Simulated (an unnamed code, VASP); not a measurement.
# Ti9Al44O84 (glassy 29TiO2-71Al2O3 (mol %)) in two plane-wave programs, part 2 of 2

One calculation is typed for both programs; each brings its own data sets. How far apart do they land? Of the first pair: The structure shown is the start of the unnamed-code relaxation below; VASP solves that cell, so the two are compared at the walk's first step.

VASP 6.6.1 and the unnamed code.

So far. Step 3 (VASP: single point, LDA, start cell, pair 1): The run ends at a pressure of -9.65 GPa, with forces up to 0.76 eV/Å.

## 6. VASP: single point, LDA, relaxed atoms in a fixed cell, pair 2

Level of this step: LDA, no spin polarisation; plane waves and PAW (Ti_sv, Al, O) (VASP).

The same cell, functional (in two slightly different forms) and mesh now go to VASP, with its own data sets.

Input file INCAR:

```
SYSTEM = Ti9Al44O84
PREC = Accurate
ENCUT = 600
EDIFF = 1E-06
NELM = 120
ISMEAR = 0
SIGMA = 0.01
LREAL = Auto
ALGO = Normal
GGA = PW92
NBANDS = 467
LASPH = .TRUE.
LORBIT = 11
LWAVE = .FALSE.
LCHARG = .FALSE.
ISIF = 2
GGA_COMPAT = .FALSE.
EFERMI = MIDGAP
```

Input file POSCAR:

```
Ti9Al44O84
1.0
   11.5806800000      0.1110100000      0.0853500000
    0.1110100000     11.4328100000     -0.0062500000
    0.0853500000     -0.0062500000     11.9117200000
Ti Al O
9 44 84
Direct
    0.4407900000      0.7900300000      0.4120600000
    0.3474200000      0.5192100000      0.8272100000
    0.1472000000      0.7504400000      0.4447000000
    0.7940600000      0.4168100000      0.5596300000
    0.2672200000      0.3488000000      0.0619500000
    0.8342700000      0.7186300000      0.5232000000
    0.3401100000      0.1119800000      0.1760400000
    0.4599700000      0.5029700000      0.3427000000
    0.0000800000      0.9541100000      0.1969700000
    0.4497900000      0.6313700000      0.0665800000
    0.9894100000      0.1746500000      0.6184300000
    0.8050200000      0.5851600000      0.1943500000
    0.9073200000      0.5308700000      0.7768500000
    0.7336000000      0.0543000000      0.1735500000
    0.7251700000      0.7539400000      0.7948000000
    0.1516100000      0.7352900000      0.9157800000
    0.6004700000      0.4594000000      0.1326300000
    0.7195500000      0.5186500000      0.9334200000
    0.2264000000      0.5769000000      0.2265100000
    0.7470400000      0.9807800000      0.9261400000
    0.6660400000      0.7900000000      0.0587400000
    0.6091000000      0.1351500000      0.6119600000
    0.5006500000      0.9690800000      0.0499100000
    0.6522200000      0.9733700000      0.4275100000
    0.4394400000      0.7863600000      0.8901800000
    0.3456100000      0.7404300000      0.6522100000
    0.2435500000      0.9318000000      0.8243600000
    0.5161900000      0.2971300000      0.4675800000
    0.9787600000      0.5501000000      0.0403400000
    0.1528500000      0.0419100000      0.4004500000
[... 101 atom lines left out ...]
    0.4131200000      0.6364700000      0.9195200000
    0.0037900000      0.6043100000      0.6982200000
    0.1549100000      0.3612800000      0.5095500000
    0.5726100000      0.7760400000      0.7831100000
    0.3096900000      0.0763100000      0.8553300000
    0.3704500000      0.2885800000      0.1684900000
```

Input file KPOINTS:

```
Automatic mesh
0
Gamma
1 1 1
0 0 0
```

Potentials, in the order of the species: Ti_sv, Al and O (LDA family, release 64).

Run with:

```
$ export OMP_NUM_THREADS=3
$ mpirun -np 1 vasp_gam
```

Output:

```text
[banner, memory and clock lines left out]
running    1 mpi-ranks, on    1 nodes
[...]
Offloading initialized ...    1 GPUs detected
[...]
[... a notice as in an earlier step ...]

 LDA part: xc-table for (Slater(with rela. corr.)+PW92), standard interpolation
 POSCAR, INCAR and KPOINTS ok, starting setup
[...]
entering main loop
       N       E                     dE             d eps       ncg     rms          rms(c)
DAV:   1     0.954860578753E+04    0.95486E+04   -0.45686E+05   934   0.187E+03
DAV:   2     0.631617337147E+02   -0.94854E+04   -0.89367E+04  1110   0.476E+02
DAV:   3    -0.125485675982E+04   -0.13180E+04   -0.12973E+04  1049   0.191E+02
DAV:   4    -0.133933118533E+04   -0.84474E+02   -0.84102E+02  1300   0.485E+01
[...]
DAV:  19    -0.114544826214E+04    0.29306E-05   -0.19195E-05  1308   0.128E-02    0.799E-03
DAV:  20    -0.114544826084E+04    0.12992E-05   -0.55185E-06  1036   0.694E-03    0.496E-03
DAV:  21    -0.114544826072E+04    0.12495E-06   -0.27888E-06   732   0.361E-03
   1 F= -.11454483E+04 E0= -.11454483E+04  d E =0.000000E+00
```

From OUTCAR (step 6):

```text
  Total      -49.1963337    -41.7546296    -47.8475037      5.6207751     -7.0181058      3.6202076
  in kB      -49.9856468    -42.4245469    -48.6151759      5.7109557     -7.1307053      3.6782908
  external PRESSURE =     -47.0084565 kB  Pullay stress =       0.0000000 kB

 POSITION                                       TOTAL-FORCE (eV/Angst)
 -----------------------------------------------------------------------------------
      5.22752      9.07862      4.94103         0.079018      0.052181     -0.164424
      4.15160      5.96943      9.87990        -0.061704      0.047099     -0.039733
[...]
10.95747      5.51557      5.27529        -0.040176      0.053156      0.017139
      5.58742      5.22761      5.93087        -0.011773      0.002128      0.006670
     11.15990      6.40701      2.39232         0.057522     -0.016408      0.010990
      5.77483      1.46786      0.81091        -0.020171      0.039170      0.036703
      1.44967     10.26822      5.12528        -0.039521      0.155574     -0.013537
     10.86058      9.77051      3.24432        -0.068798     -0.154557      0.095273
      8.26779      0.30563      6.76269        -0.010253      0.005739     -0.038257
      9.19912      6.73144      6.73307        -0.070119     -0.106878      0.051890
     10.17210      0.43588      1.43882        -0.007020      0.027549     -0.046492
      8.23827     11.16818      9.37429        -0.010636     -0.004178      0.018018
      8.09078      4.37178     10.46321        -0.036991      0.006605      0.012058
[...]
-----------------------------------------------------------------------------------
    total drift:                               -0.022034      0.005864      0.000453

  FREE ENERGIE OF THE ION-ELECTRON SYSTEM (eV)
  ---------------------------------------------------
  free  energy   TOTEN  =     -1145.4482607185 eV

  energy  without entropy=    -1145.4482607185  energy(sigma->0) =    -1145.44826072

[... 1 part as in an earlier step ...]

[... 2 further parts left out ...]
[key lines of the parts left out:]
E-fermi :   4.5185
```

The run ends at a pressure of -4.70 GPa, with forces up to 0.19 eV/Å.

## 7. Side by side

What differs besides the data sets and the points named for the pairs above, as far as they apply: the cutoff is 420 eV in the unnamed code and 600 eV in VASP (PREC = Accurate, projectors in real space). Total energies have different zeros and are not compared.

Both answers:

| quantity | unnamed code | VASP | difference |
| --- | --- | --- | --- |
| pressure (GPa) | -5.13 | -4.70 | -0.43 |
| gap on the k mesh (eV) | 2.787 | 2.763 | +0.024 |

Forces on 7 of the 137 atoms, those with the largest forces and the largest differences (eV/Å; atoms numbered as in POSCAR):

| atom | unnamed code x, y, z | VASP x, y, z |
| --- | --- | --- |
| Ti1 | 0.000, 0.013, -0.004 | 0.079, 0.052, -0.164 |
| Ti3 | -0.006, 0.010, -0.001 | -0.028, -0.174, 0.044 |
| Ti6 | 0.002, -0.003, -0.002 | -0.002, 0.141, 0.012 |
| Ti9 | 0.012, -0.010, -0.004 | 0.038, 0.114, -0.106 |
| O66 | -0.005, -0.006, 0.006 | 0.055, 0.026, 0.142 |
| O77 | 0.007, -0.002, -0.004 | -0.040, 0.156, -0.014 |
| O78 | 0.000, -0.003, 0.000 | -0.069, -0.155, 0.095 |

The forces differ by 38 meV/Å r.m.s., where the r.m.s. force is 0.007 eV/Å in the unnamed code and 0.038 eV/Å in VASP: the atoms lie near their places of rest in the unnamed code, so a percentage would say little (all taken over all components). A gap on the mesh is an upper bound, since the band edges may lie between its points.

## 8. Results

```
r.m.s. force difference (single point, LDA, start cell, pair 1)                    : 32 meV/Å
r.m.s. force difference (single point, LDA, relaxed atoms in a fixed cell, pair 2) : 38 meV/Å
```

In words: The r.m.s. force difference is 38 meV/Å (single point, LDA, relaxed atoms in a fixed cell, pair 2), beyond the 12 meV/Å picked in this series as the mark of a large difference. What causes the difference of the single point, LDA, start cell, pair 1 pair stays open here. What causes the difference of the single point, LDA, relaxed atoms in a fixed cell, pair 2 pair stays open here. Such differences can come from data sets, numerical settings and the points named under the comparisons, not from the functional's error against experiment.

[Lines on the potential files, build, host, timing and source positions are cut from VASP's logs without a mark.]

[Logs are printed without paths, hosts, clocks, repeated set-up lines and the standing remarks that a program may print on its own settings, such as how far it seeks lower states.]

[Hosts, paths, dates, database ids (printed as entryN), source tags and the programs' standing remarks are cut or masked in the printed files.]

[VASP runs that did not converge can be left out without a line of their own.]
